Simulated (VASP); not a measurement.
A cell of Mg₂Si (antifluorite) near equilibrium:

```
Mg2Si
1.0
    0.00000     3.18015     3.18015
    3.18015     0.00000     3.18015
    3.18015     3.18015     0.00000
Mg Si
2 1
Direct
  0.25000   0.25000   0.25000
  0.75000   0.75000   0.75000
  0.00000   0.00000   0.00000
```

These are PBE GGA, VASP's PBE PAW potentials (set 64) (plane waves; VASP 6.6.1) values and carry that method's errors.

| run | ΔE (meV/atom) | σxx | σyy | σzz | largest shear component, with its sign (GPa) | gap (eV) |
|---|---|---|---|---|---|---|
| as it is | 0.0 | -0.02 | -0.02 | -0.02 | 0.00 | 0.21 |
| after one change | 1.8 | -0.35 | -0.35 | -1.72 | 0.00 | 0.19 |
Stress is in GPa, positive when the cell is compressed; gaps are those on the k-mesh, and 0.00 means metallic.

Which change was made?
(A) uniaxial strain of +1.5 % along z
(B) shear strain γ_xz = -3.0 % with the ions relaxed
(C) uniaxial strain of -3.0 % along y
(D) biaxial strain of -1.5 % in the xy plane

A, uniaxial strain of +1.5 % along z

The compound is Mg2Si in the antifluorite structure.
